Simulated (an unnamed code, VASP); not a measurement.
# GaAs: VASP beside the unnamed code

Aim: how closely do two programs agree when they are given the same cell, functional and k mesh? Of the first pair: The cell is taken from a series of runs on this material, whose earlier steps may have relaxed, scaled, displaced or heated it; both programs get it as it stands.

Calculated with the unnamed code; plane waves, with VASP 6.6.1 beside it; PBEsol.

### 1. The starting structure

The structure is cubic, space group Fm-3m (No. 225). The conventional cell has a = 5.303 Å, b = 5.303 Å, c = 5.303 Å, α = 90.00°, β = 90.00°, γ = 90.00°. As has 6 Ga at 2.65 Å nearest. Nearest to Ga lie 6 As at 2.65 Å. Farther neighbours are not listed.

### 2. The unnamed code: relaxation of cell and atoms, PBEsol

The unnamed code runs on its PAW soft_1 files.

The relaxed volume is the usual yardstick between codes: in a stiff, nearly cubic crystal its relative difference is about their pressure difference at one cell divided by the bulk modulus.

File input.yaml:

```yaml
crystal:
  lattice:
    - [0.0, 2.6517001573, 2.6517001573]
    - [2.6517001573, 0.0, 2.6517001573]
    - [2.6517001573, 2.6517001573, 0.0]
  atoms:
    - { symbol: As, position: [0.5, 0.5, 0.5] }
    - { symbol: Ga, position: [0.0, 0.0, 0.0] }
kpoints:
  mp_grid: { grid: [14, 14, 14] }
scf:
  occupations: { method: fermi_dirac, width: 0.05 }
hamiltonian:
  xc: pbesol
  pseudopotentials: { kind: paw, paw: { folder: soft_1 }, xc_functional: pbe }
basis:
  ecutwfc: 600
output:
  forces: true
  stress: true
relax:
  f_tol: 0.005
  max_steps: 70
  cell: { stress_tol: 0.02, p_target: 0 }
```

Run with:

```sh
$ dft run input.yaml --threads 4 --pin off --max-ram 10240MiB --backend cpu --events-out ev --progress --plain --runs-dir out
```

Numbers of over 12 decimals in the logs are rounded to 6 here.

Output:

```text
Engine: dft, x86_64-unknown-linux-gnu
Pseudopotentials: kind: paw
Pseudopotential: As, paw, valence charge 15, recommended cutoff 420 eV (normal), soft_1/As.paw
Pseudopotential: Ga, paw, valence charge 13, recommended cutoff 420 eV (normal), soft_1/Ga.paw
Functional definition: PBEsol
  exchange = pbesol_x
  correlation = pbesol_c
Crystal: 2 atoms, lattice volume = 37.291 Å³
Basis set: ecut = 600 eV, 1243 PW (Γ), exchange–correlation on 60×60×60 points (8 copies of the dense FFT grid, shifted against one another)
Bands: 18, of which v1, the nominal top of the filled ones, is band 14 counted from 1 (13 counted from 0)
Symmetry: 48 space group operations
Space group: Fm-3m (ITA 225), of the structure as read, at distance tolerance 3.3e-5 Å
k-points: 104 of 2744
Non-local potential: As, projectors of the file, l = 0: 2, l = 1: 2, l = 2: 3, l = 3: 1
Non-local potential: Ga, projectors of the file, l = 0: 2, l = 1: 2, l = 2: 3, l = 3: 1
PAW form: soft (Blöchl's): semilocal exchange-correlation on the pseudo side does not see the compensation charge
PAW frozen core: As, regenerated for the run's functional, and the local potential with it (the file was generated under x = pbe(κ = 0.804, μ = 0.219515), c = pbe(β = 0.066725))
PAW frozen core: Ga, regenerated for the run's functional, and the local potential with it (the file was generated under x = pbe(κ = 0.804, μ = 0.219515), c = pbe(β = 0.066725))
PAW one-centre angular grid: As, 590 points (default); XC on 64 Gauss nodes
PAW one-centre angular grid: Ga, 590 points (default); XC on 64 Gauss nodes
Initial density: superposition of atomic densities (chi_scale 0.1, normalization cell, long waves kept (reshape's long-wave potential 0.00 eV rms))
Initial wavefunctions: pseudopotential atomic-orbital guess
Functional: x = pbesol(κ = 0.804, μ = 0.123457), c = pbesol(β = 0.046)
SCF iter   1: F=—  HF=-8556.391633 eV  |F-HF|=—  |Δ(HF+E_count)|=         —  Δρ=3.56e-2  dr2=1.93e-1  ethr=3.10e-3  ⟨swp⟩=5.3  Hψ=8133  notcnv=0
preconditioner: auto → Kerker (q_TF=auto, 2.601 Å⁻¹)  [metal: Δε(μ)=0.014 eV  Ē_g=15.727 eV  σ=0.050 eV  W_gap=0.07  n_scr=14 (ndim 8)  ℏωp=25.8 eV  f_vac=0.000  D(μ)=1.47/eV (n_scr^D=14)]
SCF iter   2: F=—  HF=-8556.356119 eV  |F-HF|=—  |Δ(HF+E_count)|=   3.55e-2  Δρ=2.07e-2  dr2=6.87e-2  ethr=6.90e-4  ⟨swp⟩=2.0  Hψ=3092  notcnv=0
SCF iter   3: F=—  HF=-8556.335306 eV  |F-HF|=—  |Δ(HF+E_count)|=   2.08e-2  Δρ=2.09e-3  dr2=1.48e-3  ethr=2.46e-4  ⟨swp⟩=3.0  Hψ=3711  notcnv=0
SCF iter   4: F=—  HF=-8556.334947 eV  |F-HF|=—  |Δ(HF+E_count)|=   3.59e-4  Δρ=1.38e-3  dr2=4.56e-4  ethr=5.30e-6  ⟨swp⟩=2.0  Hψ=3726  notcnv=0
SCF iter   5: F=—  HF=-8556.335354 eV  |F-HF|=—  |Δ(HF+E_count)|=   4.07e-4  Δρ=4.37e-4  dr2=6.80e-5  ethr=1.63e-6  ⟨swp⟩=2.4  Hψ=3400  notcnv=0
SCF iter   6: F=—  HF=-8556.335306 eV  |F-HF|=—  |Δ(HF+E_count)|=   4.79e-5  Δρ=2.11e-4  dr2=1.63e-5  ethr=2.43e-7  ⟨swp⟩=2.0  Hψ=2815  notcnv=0
SCF iter   7: F=—  HF=-8556.335314 eV  |F-HF|=—  |Δ(HF+E_count)|=   8.10e-6  Δρ=7.18e-5  dr2=2.28e-6  ethr=5.81e-8  ⟨swp⟩=2.0  Hψ=3140  notcnv=0
SCF iter   8: F=—  HF=-8556.335314 eV  |F-HF|=—  |Δ(HF+E_count)|=   2.13e-7  Δρ=1.79e-5  dr2=1.48e-7  ethr=8.16e-9  ⟨swp⟩=2.0  Hψ=3333  notcnv=0
SCF iter   9: F=-8556.335314 eV  HF=-8556.335314 eV  |F-HF|=3.48e-9  |Δ(HF+E_count)|=  9.26e-10  Δρ=4.08e-6  dr2=5.73e-9  ethr=3.57e-10  ⟨swp⟩=4.0  Hψ=6132  notcnv=0
SCF 1 converged in 9 iterations: F = -8556.335314 eV  dr2 = 5.73e-9
  greatest PAW one-centre occupation: 0.999 electrons in one spin orbital (limit 2), on the As atom at site 0 (counted from 0), in its partial waves of l = 2
relax step   1: F+E_penalty+E_count = -8556.33531422 eV  Δ(F+E_penalty+E_count) = +0.000e0 eV  max|allowed force component| = 3.155e-30 eV/Å  Δτ_max = 0.0000 Å  P = -0.017 GPa  Ω = 37.291 Å³  (9 SCF iters, dr2 threshold 1.00e-7 eV, accepted)
Initial density: handed on by an earlier stage of this run
Initial wavefunctions: pseudopotential atomic-orbital guess (no wavefunctions were taken with the density)
iter 1 solved again at ethr=3.08e-8 eV; its pass at ethr=3.10e-3 eV (dr2=8.62e-6 eV) is discarded
SCF iter   1: F=—  HF=-8556.335315 eV  |F-HF|=—  |Δ(HF+E_count)|=         —  Δρ=4.03e-6  dr2=5.56e-9  ethr=3.08e-8  ⟨swp⟩=3.0  Hψ=12991  notcnv=0
preconditioner: auto → Kerker (q_TF=auto, 2.601 Å⁻¹)  [metal: Δε(μ)=0.017 eV  Ē_g=15.603 eV  σ=0.050 eV  W_gap=0.08  n_scr=14 (ndim 8)  ℏωp=25.8 eV  f_vac=0.000  D(μ)=1.48/eV (n_scr^D=14)]
SCF iter   2: F=—  HF=-8556.335314 eV  |F-HF|=—  |Δ(HF+E_count)|=   9.38e-7  Δρ=3.55e-6  dr2=2.65e-9  ethr=1.98e-11  ⟨swp⟩=2.0  Hψ=3338  notcnv=0
SCF iter   3: F=—  HF=-8556.335314 eV  |F-HF|=—  |Δ(HF+E_count)|=  4.98e-10  Δρ=1.24e-6  dr2=6.46e-10  ethr=9.48e-12  ⟨swp⟩=2.0  Hψ=2392  notcnv=0
SCF iter   4: F=—  HF=-8556.335314 eV  |F-HF|=—  |Δ(HF+E_count)|=  1.29e-10  Δρ=3.33e-7  dr2=5.14e-11  ethr=2.31e-12  ⟨swp⟩=2.0  Hψ=2807  notcnv=0
SCF iter   5: F=—  HF=-8556.335314 eV  |F-HF|=—  |Δ(HF+E_count)|=  5.46e-12  Δρ=2.14e-7  dr2=1.87e-11  ethr=1.00e-12  ⟨swp⟩=1.4  Hψ=2113  notcnv=0
SCF iter   6: F=-8556.335314 eV  HF=-8556.335314 eV  |F-HF|=3.64e-12  |Δ(HF+E_count)|=  5.46e-12  Δρ=5.76e-8  dr2=1.81e-12  ethr=1.00e-12  ⟨swp⟩=4.0  Hψ=7783  notcnv=0
SCF 2 converged in 6 iterations: F = -8556.335314 eV  dr2 = 1.81e-12
relax step   2: F+E_penalty+E_count = -8556.33531423 eV  Δ(F+E_penalty+E_count) = -3.314e-9 eV  max|allowed force component| = 4.207e-30 eV/Å  Δτ_max = 0.0000 Å  P = -0.017 GPa  Ω = 37.291 Å³  stress off target by 1.71e-2 GPa  SCF on the basis re-selected at this cell (its energy is not comparable with the rows above)  (6 SCF iters)
basis re-selected at this cell: Δ(F+E_penalty+E_count) = -3.314e-9 eV, ΔP = +0.000 GPa vs the last step (what re-selecting the basis moved, of the pressure what is left beyond the Pulay correction that the steps carried, after the strain that the cell walked since its last selection, with what the two solves' SCF thresholds leave and, on support functions, any second-order correction that the steps lacked; it is no m [...]
SCF converged after 6 iterations
Free energy (F): -8556.335314 eV
Harris-Foulkes:  -8556.335314 eV  (|F-HF|=3.64e-12)
Internal energy: -8556.323613 eV  (E = F + TS)
E sigma→0 (E₀):  -8556.329464 eV
Entropy (-TS):   -0.011701 eV (-5.851 meV/atom)
Fermi energy:    10.432730 eV
--- Per-component energies (eV) ---
  E_band       = -252.389240
  E_kinetic    = 209.344347
  E_local      = -3067.335539  (includes V_loc(G=0)·N_el)
  E_nonlocal   = -485.246338
  E_hartree    = 1868.937145
  E_xc         = -133.325649
  E_vxc        = -130.400272  (∫ρ·V_xc dr)
  E_paw        = -3921.166545  (= ΣΔE_a)
  E_vpaw       = -516.625667  (= ΣTr[D̂ρ^β])
  E_aug_tail   = 0.000000  (compensation charges beyond the density's cutoff)
  E_ewald      = -3029.360443
  E_core_change = 1.829409  (= ΣΔE_core)
  E_smearing   = -0.011701  (= −TS)
  E_closure    = 0.000000  (closes the sum)
  Σ components = -8556.335314   (vs F -8556.335314, Δ=0.00e0)
--- Forces (eV/Å), atoms counted from 1 ---
  atom   1  As     0.00000000    -0.00000000     0.00000000
  atom   2  Ga     0.00000000     0.00000000    -0.00000000
  max |Σ_I F_I| component: 1.74e-29 eV/Å
--- Stress (GPa, compression-positive) ---
       -0.017087       0.000000       0.000000
       -0.000000      -0.017087       0.000000
       -0.000000      -0.000000      -0.017087
  P = ⅓ Tr σ = -0.0171 GPa (-0.171 kbar)
--- Relaxed structure (1 steps of the walk, 1 accepted, 1 SCFs on fresh bases) ---
  F+E_penalty+E_count = -8556.33531423 eV   max|allowed force component| = 4.207e-30 eV/Å   (the final SCF, on the basis selected at the relaxed cell)
  cell:  # Å, volume = 37.2909 Å³
    - [0.0, 2.6517001573, 2.6517001573]
    - [2.6517001573, 0.0, 2.6517001573]
    - [2.6517001573, 2.6517001573, 0.0]
  atoms:
    - { symbol: As, position: [0.500000, 0.500000, 0.500000] }
    - { symbol: Ga, position: [0.0, 0.0, 0.0] }
```

Elapsed: 2.1 s, on 4 threads of Intel Xeon 6975P-C (Granite Rapids), shared host; peak memory 0.5 GiB.

In the SCF lines HF is the Harris–Foulkes energy and dr2 the Hartree energy of the density residual, in eV; the loop may stop once dr2 is under the threshold and the program's other checks hold. Hψ counts applications of the Hamiltonian.

### 3. VASP: relaxation of cell and atoms, PBEsol

The same cell, functional, mesh and smearing now go to VASP, with its own data sets.

Lines of VASP's logs that name or quote its potential files are left out.

File INCAR:

```
SYSTEM = GaAs
PREC = Accurate
ENCUT = 500
EDIFF = 1E-07
NELM = 120
ISMEAR = -1
SIGMA = 0.05
LREAL = .FALSE.
ALGO = Normal
GGA = PS
NBANDS = 15
LORBIT = 11
LWAVE = .FALSE.
LCHARG = .FALSE.
ISIF = 3
IBRION = 2
NSW = 80
EDIFFG = -0.005
LASPH = .TRUE.
GGA_COMPAT = .FALSE.
NELMIN = 4
KPAR = 2
```

File POSCAR:

```
GaAs
1.0
    0.0000000000      2.6517001573      2.6517001573
    2.6517001573      0.0000000000      2.6517001573
    2.6517001573      2.6517001573      0.0000000000
As Ga
1 1
Direct
    0.5000000000      0.5000000000      0.5000000000
    1.0000000000      1.0000000000      1.0000000000
```

File KPOINTS:

```
Automatic mesh
0
Gamma
14 14 14
0 0 0
```

Potentials, in the order of the species: As and Ga_d (PBE family, release 64).

Run with:

```sh
$ mpirun -np 2 vasp_std
```

Output:

```text
[banner, memory and clock lines left out]
running    2 mpi-ranks, on    1 nodes
 distrk:  each k-point on    1 cores,    2 groups
 distr:  one band on    1 cores,    1 groups

 POSCAR found type information on POSCAR AsGa
 POSCAR found :  2 types and       2 ions
|                                                                             |
|               ----> ADVICE to this user running VASP <----                  |
|                                                                             |
|     You enforced a specific xc type in the INCAR file but a different       |
|     [... a line on the potential file left out ...]
|     I HOPE YOU KNOW WHAT YOU ARE DOING!                                     |
|                                                                             |

 LDA part: xc-table for (Slater+PW92), standard interpolation
 POSCAR, INCAR and KPOINTS ok, starting setup
 FFT: planning ... GRIDC
 FFT: planning ... GRID_SOFT
 FFT: planning ... GRID
 WAVECAR not read
 entering main loop
       N       E                     dE             d eps       ncg     rms          rms(c)
DAV:   1     0.768883449783E+02    0.76888E+02   -0.89762E+03  3239   0.175E+03
DAV:   2    -0.315078800924E+01   -0.80039E+02   -0.76620E+02  3463   0.313E+02
DAV:   3    -0.859023036802E+01   -0.54394E+01   -0.53878E+01  3841   0.643E+01
DAV:   4    -0.865955477281E+01   -0.69324E-01   -0.69307E-01  3709   0.779E+00
DAV:   5    -0.866048647137E+01   -0.93170E-03   -0.93165E-03  3911   0.847E-01    0.243E+00
DAV:   6    -0.856350799461E+01    0.96978E-01   -0.19107E-01  4250   0.938E+00    0.139E+00
DAV:   7    -0.855628145072E+01    0.72265E-02   -0.23082E-02  4871   0.138E+00    0.547E-01
DAV:   8    -0.855494491971E+01    0.13365E-02   -0.25312E-03  3898   0.744E-01    0.541E-02
DAV:   9    -0.855493309988E+01    0.11820E-04   -0.26272E-04  4066   0.304E-01    0.448E-02
DAV:  10    -0.855493141925E+01    0.16806E-05   -0.11651E-05  3659   0.349E-02    0.274E-02
DAV:  11    -0.855493091490E+01    0.50435E-06   -0.65534E-06  4695   0.427E-02    0.138E-03
DAV:  12    -0.855493072821E+01    0.18669E-06   -0.49890E-07  3679   0.949E-03    0.539E-04
DAV:  13    -0.855493068825E+01    0.39955E-07   -0.40314E-08  2211   0.194E-03
   1 F= -.85549307E+01 E0= -.85490742E+01  d E =-.855493E+01
 curvature:   0.00 expect dE= 0.000E+00 dE for cont linesearch  0.000E+00
 trial: gam= 0.00000 g(F)=  0.601E-61 g(S)=  0.170E-03 ort = 0.000E+00 (trialstep = 0.100E+01)
 search vector abs. value=  0.170E-03
 bond charge predicted
       N       E                     dE             d eps       ncg     rms          rms(c)
DAV:   1    -0.855682298331E+01   -0.18923E-02   -0.23628E-02  3673   0.276E+00    0.248E-01
DAV:   2    -0.855538361955E+01    0.14394E-02   -0.24000E-03  3911   0.103E+00    0.115E-01
DAV:   3    -0.855501531233E+01    0.36831E-03   -0.37461E-04  3883   0.351E-01    0.252E-02
DAV:   4    -0.855498180398E+01    0.33508E-04   -0.31271E-05  3439   0.687E-02    0.909E-03
DAV:   5    -0.855497576982E+01    0.60342E-05   -0.39640E-06  4225   0.276E-02    0.127E-03
DAV:   6    -0.855497578304E+01   -0.13219E-07   -0.12565E-07  2246   0.539E-03
   2 F= -.85549758E+01 E0= -.85490920E+01  d E =-.450948E-04
 trial-energy change:   -0.000045  1 .order   -0.000058   -0.000170    0.000054
 step:   0.6844(harm=  0.7580)  dis= 0.00000  next Energy=    -8.554985 (dE=-0.541E-04)
 bond charge predicted
       N       E                     dE             d eps       ncg     rms          rms(c)
DAV:   1    -0.855517013567E+01   -0.19437E-03   -0.23504E-03  3645   0.866E-01    0.784E-02
DAV:   2    -0.855502668164E+01    0.14345E-03   -0.24137E-04  3904   0.332E-01    0.361E-02
DAV:   3    -0.855499059444E+01    0.36087E-04   -0.36578E-05  3890   0.110E-01    0.807E-03
DAV:   4    -0.855498741354E+01    0.31809E-05   -0.30691E-06  3452   0.212E-02    0.287E-03
DAV:   5    -0.855498685689E+01    0.55665E-06   -0.39707E-07  3533   0.876E-03    0.392E-04
DAV:   6    -0.855498684911E+01    0.77835E-08   -0.11628E-08  1714   0.152E-03
   3 F= -.85549868E+01 E0= -.85491117E+01  d E =-.561609E-04
 curvature:  -0.34 expect dE=-0.136E-08 dE for cont linesearch -0.136E-08
 trial: gam= 0.00000 g(F)=  0.104E-64 g(S)=  0.396E-08 ort =-0.820E-06 (trialstep = 0.937E+00)
 search vector abs. value=  0.406E-08
 reached required accuracy - stopping structural energy minimisation
```

From OUTCAR (step 3):

```text
ion  position               nearest neighbor table
   1  0.500  0.500  0.500-   2 2.65   2 2.65   2 2.65   2 2.65   2 2.65   2 2.65
   2  0.000  0.000  0.000-   1 2.65   1 2.65   1 2.65   1 2.65   1 2.65   1 2.65

  LATTYP: Found a face centered cubic cell.
 ALAT       =     5.3034003146

 Subroutine GETGRP returns: Found 48 space group operations
 (whereof 48 operations were pure point group operations)

The static configuration has the point symmetry O_h .

 Found    104 irreducible k-points:

   k-points           NKPTS =    104   k-points in BZ     NKDIM =    104   number of bands    NBANDS=     15

   dimension x,y,z NGX =    28 NGY =   28 NGZ =   28
   dimension x,y,z NGXF=    56 NGYF=   56 NGZF=   56

   ENCUT  =  500.0 eV  36.75 Ry    6.06 a.u.   6.84  6.84  6.84*2*pi/ulx,y,z

   NELECT =      18.0000    total number of electrons

 k-points in reciprocal lattice and weights: Automatic mesh
   0.00000000  0.00000000  0.00000000       0.000
   0.07142857  0.00000000  0.00000000       0.003
   0.14285714  0.00000000  0.00000000       0.003
   0.21428571  0.00000000  0.00000000       0.003
   0.28571429  0.00000000  0.00000000       0.003
   0.35714286  0.00000000  0.00000000       0.003
   0.42857143  0.00000000  0.00000000       0.003
   0.50000000  0.00000000  0.00000000       0.001
   0.07142857  0.07142857  0.00000000       0.002
[...]
-0.28571429  0.42857143  0.21428571       0.009
  -0.28571429  0.50000000  0.21428571       0.004

 average (electrostatic) potential at core
       1 -48.7050       2 -64.5081

 E-fermi :   5.5642

 k-point     1 :       0.0000    0.0000    0.0000
  band No.  band energies     occupation
    ...
      2      -9.1907      2.00000
      3      -9.1687      2.00000
      4      -9.1687      2.00000
      5      -9.1687      2.00000
      6      -7.8942      2.00000
      7       5.6198      0.49482
      8       5.6198      0.49482
      9       5.6198      0.49482
     10       5.8359      0.00870
     11      12.8777      0.00000
    ...

 k-point     2 :       0.0714    0.0000    0.0000
  band No.  band energies     occupation
    ...
      5      -9.1673      2.00000
      6      -7.8226      2.00000
      7       4.3767      2.00000
      8       5.6134      0.54426
      9       5.6134      0.54426
     10       6.9050      0.00000
     11      12.4694      0.00000
     12      12.6802      0.00000
     13      12.6802      0.00000
     14      13.1753      0.00000
    ...

 k-point     3 :       0.1429    0.0000    0.0000
  band No.  band energies     occupation
    ...
      5      -9.1630      2.00000
      6      -7.6094      2.00000
      7       2.9609      2.00000
      8       5.6028      0.63236
      9       5.6028      0.63236
     10       7.7645      0.00000
     11      11.7135      0.00000
     12      11.7135      0.00000
     13      11.9022      0.00000
     14      13.2908      0.00000
    ...

  Total       -0.0002339     -0.0002339     -0.0002339     -0.0000000      0.0000000     -0.0000000
  in kB       -0.0100272     -0.0100272     -0.0100272     -0.0000000      0.0000000     -0.0000000
  external PRESSURE =      -0.0100272 kB  Pullay stress =       0.0000000 kB

  energy-cutoff  :      500.00
  volume of cell :       37.38
      direct lattice vectors                 reciprocal lattice vectors
     0.000000000  2.653821194  2.653821194    -0.188407569  0.188407569  0.188407569
     2.653821194  0.000000000  2.653821194     0.188407569 -0.188407569  0.188407569
     2.653821194  2.653821194 -0.000000000     0.188407569  0.188407569 -0.188407569

 POSITION                                       TOTAL-FORCE (eV/Angst)
 -----------------------------------------------------------------------------------
      2.65382      2.65382      2.65382         0.000000      0.000000      0.000000
      0.00000      0.00000      0.00000         0.000000      0.000000     -0.000000
 -----------------------------------------------------------------------------------
    total drift:                               -0.000000     -0.000000      0.000000

  FREE ENERGIE OF THE ION-ELECTRON SYSTEM (eV)
  ---------------------------------------------------
  free  energy   TOTEN  =        -8.5549868491 eV

  energy  without entropy=       -8.5432365564  energy(sigma->0) =       -8.54911170

 reached required accuracy - stopping structural energy minimisation

 total charge
# of ion       s       p       d       tot
------------------------------------------
    1        1.264   1.451   0.039   2.754
    2        0.931   0.649   9.990  11.570
--------------------------------------------------
tot          2.195   2.101  10.029  14.325

[... 3 further parts left out ...]
```

CONTCAR:

```
GaAs
   1.00000000000000
     0.0000000000000000    2.6538211940695273    2.6538211940695273
     2.6538211940695273    0.0000000000000000    2.6538211940695273
     2.6538211940695273    2.6538211940695273   -0.0000000000000000
  As              Ga
     1     1
Direct
     0.5000000000000000    0.5000000000000000    0.5000000000000000
     0.0000000000000000    0.0000000000000000    0.0000000000000000
```

The PAW data sets were made with PBE, which is usual practice but a small mismatch for other functionals. The run keeps the 48 symmetry operations of its start, so it cannot find a distortion of lower symmetry.

### 4. Comparison

Known differences besides the potentials themselves: the data sets hold 28 valence electrons in the unnamed code (on its PAW soft_1 files) and 18 in VASP; the cutoff is 600 eV in the unnamed code and 500 eV in VASP; the unnamed code makes its cores anew for this functional, VASP keeps those of its PBE data sets; the unnamed code adds a Pulay correction to the stress that steers its cell, VASP none. Total energies have different zeros and are not compared.

Both answers:

| quantity | unnamed code | VASP | difference |
| --- | --- | --- | --- |
| volume (Å³) | 37.29 | 37.38 | -0.24 % |
| edge a after relaxation, in the typed setting (Å) | 3.750 | 3.753 | -0.08 % |

(Continued in part 2 of 2.)

[Lines on the potential files, build, host, timing and source positions are cut from VASP's logs without a mark.]

[Logs are printed without paths, hosts, clocks, repeated set-up lines and the standing remarks that a program may print on its own settings, such as how far it seeks lower states.]

[Hosts, paths, dates, database ids (printed as entryN), source tags and the programs' standing remarks are cut or masked in the printed files.]

[VASP runs that did not converge can be left out without a line of their own.]
